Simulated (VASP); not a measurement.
Level of theory: PW91 GGA, VASP's PBE PAW potentials (set 64) (plane waves; VASP).

VASP ran on this input.

INCAR:
```
SYSTEM = WSi2
PREC = Accurate; ENCUT = 520; LREAL = F
LASPH = T; ICHARG = 11
EDIFF = 1E-7; NELM = 100; ALGO = Normal
LMAXMIX = 6
ISMEAR = 0; SIGMA = 0.05
GGA = 91
LWAVE = F; LCHARG = F; LORBIT = 11
```

**POSCAR**
```
WSi2
3.9406490
 -0.4107992312   0.4107992312   0.9999998734
  0.4107992312  -0.4107992312   0.9999998734
  0.4107992312   0.4107992312  -0.9999998734
Si W
2 1
Cart
  0.0000000000  -0.0000000000   1.3306159788
 -0.0000000000   0.0000000000   0.6693837681
  0.0000000000   0.0000000000   0.0000000000
```

### KPOINTS
```
k-points along high-symmetry lines
10
Line-mode
Reciprocal
  0.000000   0.000000   0.000000 ! GAMMA
  0.000000   0.000000   0.500000 ! X

  0.000000   0.000000   0.500000 ! X
  0.250000   0.250000   0.250000 ! P

  0.250000   0.250000   0.250000 ! P
  0.000000   0.500000  -0.000000 ! N

  0.000000   0.500000  -0.000000 ! N
  0.000000   0.000000   0.000000 ! GAMMA

  0.000000   0.000000   0.000000 ! GAMMA
  0.500000   0.500000  -0.500000 ! M

  0.500000   0.500000  -0.500000 ! M
  0.292017   0.707983  -0.292017 ! S

 -0.292017   0.292017   0.292017 ! S_0
  0.000000   0.000000   0.000000 ! GAMMA

  0.000000   0.000000   0.500000 ! X
 -0.084034   0.084034   0.500000 ! R

  0.500000   0.500000  -0.084034 ! G
  0.500000   0.500000  -0.500000 ! M
```

POTCAR, in this order: Si W_sv (PBE.64 set). Program: vasp_std. Read from the step before: CHGCAR.

Output of the run:

### OUTCAR
```
 ion  position               nearest neighbor table
   1  0.665  0.665  0.000-   2 2.61   3 2.63   3 2.63   3 2.63   3 2.63   3 2.64   2 2.65   2 2.65
                             2 2.65   2 2.65
   2  0.335  0.335  0.000-   1 2.61   3 2.63   3 2.63   3 2.63   3 2.63   3 2.64   1 2.65   1 2.65
                             1 2.65   1 2.65
   3  0.000  0.000  0.000-   1 2.63   2 2.63   1 2.63   2 2.63   1 2.63   2 2.63   2 2.63   1 2.63
                             1 2.64   2 2.64
  LATTYP: Found a body centered tetragonal cell.
 ALAT       =     3.2376311594
 C/A-ratio  =     2.4342788336
 Subroutine PRICEL returns:
 Original cell was already a primitive cell.
 Subroutine GETGRP returns: Found 16 space group operations
The static configuration has the point symmetry D_4h.
The dynamic configuration has the point symmetry D_4h.
 Subroutine INISYM returns: Found 16 space group operations
   k-points           NKPTS =     90   k-points in BZ     NKDIM =     90   number of bands    NBANDS=     15
   number of dos      NEDOS =    301   number of ions     NIONS =      3
   total plane-waves  NPLWV =  46656
   dimension x,y,z NGX =    36 NGY =   36 NGZ =   36
   dimension x,y,z NGXF=    72 NGYF=   72 NGZF=   72
   ions per type =               2   1
   PREC   = accura    normal or accurate (medium, high low for compatibility)
   ISTART =      0    job   : 0-new  1-cont  2-samecut
   ICHARG =     11    charge: 1-file 2-atom 10-const
...
```

File OSZICAR:
```
       N       E                     dE             d eps       ncg     rms          rms(c)
DAV:   1     0.127131752160E+03    0.12713E+03   -0.11282E+04  2700   0.148E+03
DAV:   2    -0.192640864101E+02   -0.14640E+03   -0.14424E+03  3092   0.354E+02
DAV:   3    -0.234613523610E+02   -0.41973E+01   -0.40613E+01  3624   0.517E+01
DAV:   4    -0.234996760867E+02   -0.38324E-01   -0.38312E-01  3029   0.549E+00
DAV:   5    -0.235003256308E+02   -0.64954E-03   -0.64947E-03  3659   0.644E-01
DAV:   6    -0.235003373109E+02   -0.11680E-04   -0.11682E-04  3148   0.982E-02
DAV:   7    -0.235003377169E+02   -0.40604E-06   -0.40499E-06  3673   0.169E-02
DAV:   8    -0.235003377333E+02   -0.16393E-07   -0.15485E-07  2942   0.330E-03
   1 F= -.23500338E+02 E0= -.23499937E+02  d E =-.800469E-03
```

### OUTCAR
```
 val. band max:       11.6439591218   @ k =   0.2500   0.2500   0.2500

 cond. band min:      11.7145895837   @ k =   0.0000   0.0000   0.0556



 k-point     1 :       0.0000    0.0000    0.0000
  band No.  band energies     occupation
      1     -61.8537      2.00000
      2     -26.3379      2.00000
      3     -26.3244      2.00000
      4     -26.3244      2.00000
      5      -2.2259      2.00000
      6       4.9461      2.00000
      7       7.8922      2.00000
      8       8.4329      2.00000
      9       8.8424      2.00000
     10       8.8424      2.00000
     11      12.2127      0.00000
     12      14.2357      0.00000
     13      14.6519      0.00000
     14      14.6519      0.00000
     15      14.7277      0.00000

 k-point     2 :       0.0000    0.0000    0.0556
  band No.  band energies     occupation
      1     -61.8533      2.00000
      2     -26.3367      2.00000
      3     -26.3304      2.00000
      4     -26.3297      2.00000
      5      -2.1276      2.00000
      6       5.0357      2.00000
      7       7.5509      2.00000
      8       8.4531      2.00000
      9       8.5933      2.00000
     10       9.2043      2.00000
     11      11.7146      0.31080
     12      14.0829      0.00000
     13      14.7250      0.00000
     14      14.7406      0.00000
     15      15.0095      0.00000

 k-point     3 :       0.0000    0.0000    0.1111
  band No.  band energies     occupation
      1     -61.8521      2.00000
      2     -26.3474      2.00000
      3     -26.3448      2.00000
      4     -26.3334      2.00000
      5      -1.8373      2.00000
      6       5.2889      2.00000
      7       7.0372      2.00000
      8       7.9938      2.00000
      9       8.5180      2.00000
     10       9.7139      2.00000
     11      10.6329      2.00000
     12      13.8704      0.00000
     13      14.9160      0.00000
     14      14.9369      0.00000
     15      15.5486      0.00000

...
```

The density is held fixed in this step, so its total energy and stress have no physical meaning. Unless said otherwise, spin-orbit coupling is left out, though it shifts the bands of the heavy elements here.

The compound is WSi2 in the MoSi2 type structure. It was relaxed first. At this level it is a metal: band 11 crosses the Fermi level, so the "val. band max" and "cond. band min" in OUTCAR are only the nearest levels below and above it on this k-path, not the edges of a gap.
